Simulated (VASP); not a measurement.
**Ga2SbN (ordered alloy on zincblende lattice), PBEsol single-point calculation: the unnamed code's output and VASP's**

```xyz
4
Lattice="1.8618 1.0749 6.4466 -1.8618 1.0749 6.4466 0.0000 -2.1499 6.4466" Properties=species:S:1:pos:R:3 pbc="T T T"
N     0.0000    0.0000    0.0239
Sb    0.0000    0.0000    9.7492
Ga    0.0000    0.0000   12.4482
Ga    0.0000    0.0000    1.9533
```

The unnamed code printed

```
SCF 1 converged in 8 iterations: F = -14272.260414 eV  dr2 = 9.40e-9
  greatest PAW one-centre occupation: 0.996 electrons in one spin orbital (limit 2), on the Sb atom at site 1 (counted from 0), in its partial waves of l = 2
NSCF: frozen V_eff on 10 k-points
SCF converged after 8 iterations
Free energy (F): -14272.260414 eV
Harris-Foulkes:  -14272.260414 eV  (|F-HF|=6.99e-9)
Internal energy: -14272.257898 eV  (E = F + TS)
E sigma→0 (E₀):  -14272.259156 eV
Entropy (-TS):   -0.002517 eV (-0.629 meV/atom)
Fermi energy:    9.260735 eV
--- Per-component energies (eV) ---
  E_band       = -266.569947
  E_kinetic    = 565.430695
  E_local      = -5807.991842  (includes V_loc(G=0)·N_el)
  E_nonlocal   = 1264.612646
  E_hartree    = 2669.200823
  E_xc         = -332.707481
  E_vxc        = -287.150352  (∫ρ·V_xc dr)
  E_paw        = -8523.137591  (= ΣΔE_a)
  E_vpaw       = -1339.871165  (= ΣTr[D̂ρ^β])
  E_aug_tail   = -0.000159  (compensation charges beyond the density's cutoff)
  E_ewald      = -4109.750900
  E_core_change = 2.085911  (= ΣΔE_core)
  E_smearing   = -0.002517  (= −TS)
  E_closure    = 0.000000  (closes the sum)
  Σ components = -14272.260414   (vs F -14272.260414, Δ=0.00e0)
--- Forces (eV/Å), atoms counted from 1 ---
  atom   1  N      0.00000000    -0.00000000    -0.10166211
  atom   2  Sb     0.00000000     0.00000000     0.21513703
  atom   3  Ga    -0.00000000     0.00000000     0.14768490
  atom   4  Ga     0.00000000    -0.00000000    -0.26116412
  max |Σ_I F_I| component: 4.30e-6 eV/Å
--- Stress (GPa, compression-positive) ---
       -1.056505      -0.000000       0.000000
       -0.000000      -1.056505       0.000000
        0.000000       0.000000       0.351354
  P = ⅓ Tr σ = -0.5872 GPa (-5.872 kbar)
--- Band table (eV; the first three rows and the last of 65) ---
  k-point 0: bands = ["-19.5349", "-19.5349", "-19.5244", "-19.5000", "-19.5000", "-6.9397", "-6.2506", "-6.2506", "-6.2126", "-6.2013", "-6.2013", "-5.9053", "-5.9053", "-5.8081", "-5.8081", "-5.2431", "-2.4415", "1.7034", "6.3474", "6.3474", "6.7977", "7.4609", "10.5933", "10.5933", "12.8303", "13.9658", "13.9658", "14.0502"]
  k-point 1: bands = ["-19.5360", "-19.5330", "-19.5221", "-19.5008", "-19.4982", "-6.9288", "-6.2752", "-6.2469", "-6.2071", "-6.1965", "-6.1615", "-5.9151", "-5.8993", "-5.8169", "-5.8097", "-5.1569", "-2.2550", "1.8662", "5.1434", "6.1997", "7.2640", "7.9438", "9.0083", "10.0402", "12.6872", "13.4447", "13.9381", "14.3766"]
  k-point 2: bands = ["-19.5389", "-19.5294", "-19.5173", "-19.5016", "-19.4928", "-6.9113", "-6.2871", "-6.2415", "-6.2145", "-6.1812", "-6.0936", "-5.9409", "-5.8851", "-5.8341", "-5.8132", "-4.9142", "-1.7192", "2.2287", "3.9937", "5.8743", "6.3051", "6.8946", "9.1403", "9.3824", "11.8311", "12.7192", "13.7969", "14.8423"]
  k-point 64: bands = ["-19.5349", "-19.5349", "-19.5243", "-19.5000", "-19.5000", "-6.9337", "-6.2492", "-6.2492", "-6.2007", "-6.2007", "-6.1887", "-5.9070", "-5.9070", "-5.8086", "-5.8086", "-5.1843", "-2.8454", "3.6131", "4.0888", "6.3669", "6.3669", "8.5893", "10.4106", "10.4106", "11.9058", "13.7327", "14.1695", "14.1695"]
```

Datasets and cutoffs are each program's own. VASP's cell holds 36 valence electrons and the unnamed code's 46. The unnamed code's stress includes a Pulay correction; VASP's doesn't.

Task: What does VASP give for the same cell and level of theory?

Result: gap between bands v and c -1.55 eV (bands overlap: a metal); least direct gap 0.00 eV; pressure -0.5 GPa; largest force 0.29 eV/Å.

From OUTCAR

```
k-points           NKPTS =     65   k-points in BZ     NKDIM =     65   number of bands    NBANDS=     26

   NELECT =      36.0000    total number of electrons

   dimension x,y,z NGX =    54 NGY =   54 NGZ =   54
   dimension x,y,z NGXF=   108 NGYF=  108 NGZF=  108

  energy-cutoff  :      520.00
  volume of cell :       77.41
      direct lattice vectors                 reciprocal lattice vectors
     1.861828255  1.074927044  6.446582571     0.268553234  0.155049282  0.051706983
    -1.861828255  1.074927044  6.446582571    -0.268553234  0.155049282  0.051706983
     0.000000000 -2.149854089  6.446582571     0.000000000 -0.310098564  0.051706983

 k-points in reciprocal lattice and weights: KPOINTS created by Atomic Simulation Env
   0.00000000  0.00000000  0.00000000       0.002
   0.12500000  0.00000000  0.00000000       0.012
   0.25000000  0.00000000  0.00000000       0.012
   0.37500000  0.00000000  0.00000000       0.012
   0.50000000  0.00000000  0.00000000       0.006
   0.12500000  0.12500000  0.00000000       0.012
   0.25000000  0.12500000  0.00000000       0.023
   0.37500000  0.12500000  0.00000000       0.023
   ...

 E-fermi :   5.8732

 k-point     1 :       0.0000    0.0000    0.0000
  band No.  band energies     occupation
      1     -10.3129      2.00000
      2      -9.5951      2.00000
      3      -9.5951      2.00000
      4      -9.5652      2.00000
      5      -9.5446      2.00000
      6      -9.5446      2.00000
      7      -9.2827      2.00000
      8      -9.2827      2.00000
      9      -9.1786      2.00000
     10      -9.1786      2.00000
     11      -8.6211      2.00000
     12      -5.8235      2.00000
     13      -1.6894      2.00000
     14       2.9596      2.00000
     15       2.9596      2.00000
     16       3.4128      2.00000
     17       4.0743      2.00000
     18       7.2137      0.00000
     19       7.2137      0.00000
     20       9.4520      0.00000
     21      10.5625      0.00000
     22      10.5625      0.00000
     23      10.6491      0.00000
     24      11.2350      0.00000
     25      11.2350      0.00000
     26      11.8740      0.00000

 k-point     2 :       0.1250    0.0000    0.0000
  band No.  band energies     occupation
      1     -10.3006      2.00000
      2      -9.6214      2.00000
      3      -9.5915      2.00000
      4      -9.5514      2.00000
      5      -9.5395      2.00000
      6      -9.5126      2.00000
      7      -9.2919      2.00000
      8      -9.2765      2.00000
      9      -9.1871      2.00000
     10      -9.1799      2.00000
     11      -8.5348      2.00000
     12      -5.6366      2.00000
     13      -1.5271      2.00000
     14       1.7559      2.00000
     15       2.8117      2.00000
     16       3.8782      2.00000
     17       4.5604      2.00000
     18       5.6221      1.99999
     19       6.6571      0.00000
     20       9.2943      0.00000
     21      10.0525      0.00000
     22      10.5445      0.00000
     23      10.9775      0.00000
     24      11.8092      0.00000
     25      12.0118      0.00000
     26      12.3852      0.00000

 k-point     3 :       0.2500    0.0000    0.0000
  band No.  band energies     occupation
      1     -10.2799      2.00000
      2      -9.6336      2.00000
      3      -9.5864      2.00000
      4      -9.5586      2.00000
      5      -9.5238      2.00000
      6      -9.4476      2.00000
      7      -9.3158      2.00000
      8      -9.2619      2.00000
      9      -9.2043      2.00000
     10      -9.1829      2.00000
     11      -8.2914      2.00000
     12      -5.0999      2.00000
     13      -1.1665      2.00000
     14       0.6067      2.00000
     15       2.4862      2.00000
     16       2.9160      2.00000
     17       3.5077      2.00000
     18       5.7532      1.99506
     19       5.9950      0.00452
     20       8.4362      0.00000
     21       9.3295      0.00000
     22      10.4025      0.00000
     23      11.4409      0.00000
     24      12.3303      0.00000
     25      12.4574      0.00000
     26      13.0548      0.00000

 ...

  Total       -0.4418204     -0.4418204      0.2184105      0.0000000      0.0000000      0.0000000
  in kB       -9.1444364     -9.1444364      4.5204818      0.0000000      0.0000000      0.0000000
  external PRESSURE =      -4.5894636 kB  Pullay stress =       0.0000000 kB

 POSITION                                       TOTAL-FORCE (eV/Angst)
 -----------------------------------------------------------------------------------
      0.00000      0.00000      0.02394         0.000000     -0.000000     -0.086604
      0.00000      0.00000      9.74924         0.000000     -0.000000      0.231325
      0.00000      0.00000     12.44817         0.000000      0.000000      0.149435
      0.00000      0.00000      1.95333         0.000000      0.000000     -0.294157
 -----------------------------------------------------------------------------------
    total drift:                                0.000000     -0.000000      0.000391

  FREE ENERGIE OF THE ION-ELECTRON SYSTEM (eV)
  ---------------------------------------------------
  free  energy   TOTEN  =       -19.1625113249 eV

  energy  without entropy=      -19.1600187667  energy(sigma->0) =      -19.16126505
```

Cost: the PBEsol single point behind this (4 atoms in its input) took 11 min (wall time) on one MPI rank of Intel Xeon Platinum 8488C. Launch command: `mpirun -np 1 vasp_std`. The host was shared with other jobs, which can slow a run.
